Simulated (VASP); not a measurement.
VASP input:

**KPOINTS**
```
Automatic mesh
0
Gamma
9 9 5
0 0 0
```

### POSCAR
```
Gd
1
    1.8150000000    -3.1436720000     0.0000000000
    1.8150000000     3.1436720000     0.0000000000
    0.0000000000     0.0000000000     5.7800000000
Gd
2
Selective dynamics
Direct
  0.3584383676   0.7076773348   0.2500000000 F F F
  0.6666670000   0.3333330000   0.7500000000 F F F
```

INCAR:
```
SYSTEM = Gd
PREC = Accurate
ENCUT = 400
EDIFF = 1E-6
NELM = 100
ALGO = Normal
LREAL = .FALSE.
LASPH = .TRUE.
ISMEAR = 1
SIGMA = 0.1
GGA = PE
LMAXMIX = 6
LWAVE = .FALSE.
LCHARG = .FALSE.
ISIF = 2
IBRION = 2
NSW = 40
EDIFFG = -0.01
```

POTCAR, in this order: Gd_3 (PBE.64 set). Program: vasp_std.

The run wrote:

**standard output**
```
 POSCAR found type information on POSCAR Gd
 POSCAR found :  1 types and       2 ions
 Reading from existing POTCAR
 Reading from existing POTCAR
 LDA part: xc-table for (Slater+PW92), standard interpolation
 POSCAR, INCAR and KPOINTS ok, starting setup
 WAVECAR not read
 entering main loop
       N       E                     dE             d eps       ncg     rms          rms(c)
DAV:   1     0.345078023854E+02    0.34508E+02   -0.77831E+03  3198   0.100E+03
DAV:   2    -0.756663198749E+01   -0.42074E+02   -0.41064E+02  3613   0.210E+02
DAV:   3    -0.911921231965E+01   -0.15526E+01   -0.14301E+01  4350   0.251E+01
DAV:   4    -0.914711247265E+01   -0.27900E-01   -0.27702E-01  3832   0.361E+00
DAV:   5    -0.914804909646E+01   -0.93662E-03   -0.93652E-03  4861   0.479E-01    0.223E+01
DAV:   6    -0.914956886217E+01   -0.15198E-02   -0.20852E-02  3583   0.116E+00    0.134E+01
DAV:   7    -0.915807303737E+01   -0.85042E-02   -0.37877E-02  3518   0.156E+00    0.214E-01
DAV:   8    -0.915774568795E+01    0.32735E-03   -0.21370E-03  3718   0.345E-01    0.562E-02
DAV:   9    -0.915775437008E+01   -0.86821E-05   -0.20195E-04  4089   0.104E-01    0.340E-02
DAV:  10    -0.915774918826E+01    0.51818E-05   -0.31555E-05  3820   0.397E-02    0.436E-02
DAV:  11    -0.915775059356E+01   -0.14053E-05   -0.52546E-06  3668   0.162E-02    0.171E-03
DAV:  12    -0.915775080099E+01   -0.20743E-06   -0.29461E-07  1989   0.428E-03
   1 F= -.91577508E+01 E0= -.91585301E+01  d E =-.915775E+01
 curvature:   0.00 expect dE= 0.000E+00 dE for cont linesearch  0.000E+00
 trial: gam= 0.00000 g(F)=  0.000E+00 g(S)=  0.000E+00 ort = 0.000E+00 (trialstep = 0.100E+01)
 search vector abs. value=  0.100E-09
 reached required accuracy - stopping structural energy minimisation
```

### OUTCAR
```
------------------------ aborting loop because EDIFF is reached ----------------------------------------
  FORCE on cell =-STRESS in cart. coord.  units (eV):
  Direction    XX          YY          ZZ          XY          YZ          ZX
  --------------------------------------------------------------------------------------
  Total        0.0411929     -0.0685792     -0.2137203      0.1335606      0.0000000      0.0000000
  in kB        1.0006019     -1.6658320     -5.1914018      3.2442719      0.0000000      0.0000000
  external PRESSURE =      -1.9522106 kB  Pullay stress =       0.0000000 kB
  volume of cell :       65.96
      direct lattice vectors                 reciprocal lattice vectors
     1.815000000 -3.143672000  0.000000000     0.275482094 -0.159049672  0.000000000
     1.815000000  3.143672000  0.000000000     0.275482094  0.159049672  0.000000000
     0.000000000  0.000000000  5.780000000     0.000000000  0.000000000  0.173010381
 POSITION                                       TOTAL-FORCE (eV/Angst)
 -----------------------------------------------------------------------------------
      1.93500      1.09789      1.44500        -0.156945     -0.071059     -0.000000
      1.81500     -1.04789      4.33500         0.156945      0.071059      0.000000
 -----------------------------------------------------------------------------------
    total drift:                                0.000001     -0.000001      0.000000
  FREE ENERGIE OF THE ION-ELECTRON SYSTEM (eV)
  ---------------------------------------------------
  free  energy   TOTEN  =        -9.1577508010 eV

  energy  without entropy=       -9.1600887121  energy(sigma->0) =       -9.15853010

 reached required accuracy - stopping structural energy minimisation
```
(Selected blocks of OUTCAR.)

**Question.** The run ends quietly. Is anything wrong with it?

**Answer.** The cause: selective dynamics freezes every atom. The run ends without an error. Against the sound run, the energy per atom (σ→0) goes up by 0.006 eV/atom; the pressure falls by 0.01 GPa; the largest force increases by 0.167 eV/Å. To mend it, correct POSCAR.
**POSCAR**
```
Gd
1
    1.8150000000    -3.1436720000     0.0000000000
    1.8150000000     3.1436720000     0.0000000000
    0.0000000000     0.0000000000     5.7800000000
Gd
2
Direct
  0.3584383676   0.7076773348   0.2500000000
  0.6666670000   0.3333330000   0.7500000000
```
The mended run (PBE GGA, plane waves, VASP's PBE PAW potentials (set 64)) converges, and its OSZICAR ends with
```
   5 F= -.91691112E+01 E0= -.91707159E+01  d E =-.113604E-01
```

The compound is Gd in the hcp structure. The cell was not relaxed at this level, atoms are displaced from their ideal sites. The 4f electrons are frozen in the core of the lanthanide potential, so 4f levels, which can set the real gap, and their magnetism are missing.
